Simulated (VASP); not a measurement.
Write the native input for VASP 6.6.1 that does the following.

```
Task                   : single point
Functional             : PBE
Dispersion             : TS
Potentials or basis    : VASP PAW PBE potentials, release 64 (Ni, C)
Cutoff                 : 520 eV
k mesh                 : 12 × 12 × 1
Occupations            : fermi-dirac, width 0.05 eV
Spin                   : collinear spin, ferromagnetic start
Starting moments       : [1.0, 1.0, 1.0, 1.0, 1.0, 0.0, 0.0] μB
Further INCAR settings : ALGO = Normal; EDIFF = 1e-06
```

The structure of Ni5C2 lies in POSCAR:

```
Ni5C2
1.0
    2.4920000000      0.0000000000      0.0000000000
   -1.2460000000      2.1581353062      0.0000000000
    0.0000000000      0.0000000000     23.4860000000
Ni C
5 2
Direct
    0.0000000000      0.0000000000      0.2767606234
    0.3333333333      0.6666666667      0.3633654092
    0.6666666667      0.3333333333      0.4499701950
    0.0000000000      0.0000000000      0.5365749808
    0.3333333333      0.6666666667      0.6231797667
    0.3333333333      0.6666666667      0.7232393766
    0.6666666667      0.3333333333      0.7232393766
```

The cell was built by a generator and needn't be a form met in nature.

One way to write it, as run:

INCAR

```
PREC = Accurate
ENCUT = 520
EDIFF = 1E-6
ISMEAR = -1
SIGMA = 0.05
LREAL = F
LASPH = T
NELM = 100
ALGO = Normal
ISIF = 2
LWAVE = F
LCHARG = F
ISPIN = 2
MAGMOM = 1 1 1 1 1 0 0
LORBIT = 11
LMAXMIX = 4
GGA = PE
IVDW = 2
```

KPOINTS

```
regular mesh
0
Gamma
  12 12 1
```

Potentials or basis: VASP PAW PBE potentials, release 64 (Ni, C).

Command:

```console
$ cat potpaw_PBE.64/Ni/POTCAR potpaw_PBE.64/C/POTCAR > POTCAR
$ mpirun -np 1 vasp_std > vasp.out
```

It gave:

- Largest force: 0.444 eV/Å
- Band gap on the k mesh: none (metal or under the smearing width)
- Net moment: 3.42 μB per cell
- Site moments: Ni +0.72, +0.69, +0.71, +0.64; C -0.01, +0.02 μB
- Valence electrons inside the program's atomic spheres: Ni 9.16, 9.29, 9.30, 9.24; C 2.62, 2.60
- Hirshfeld charges: Ni -0.01, +0.00, -0.00, +0.03; C -0.02, -0.00 e
- Dispersion energy per atom: -0.555 eV

Caveat: atom-pairwise D2, TS and ULG terms overbind metals.

It took 8.4 min on 1 thread of Intel(R) Xeon(R) Platinum 8488C (Sapphire Rapids), with other jobs on the host, peak memory 0.37 GiB.
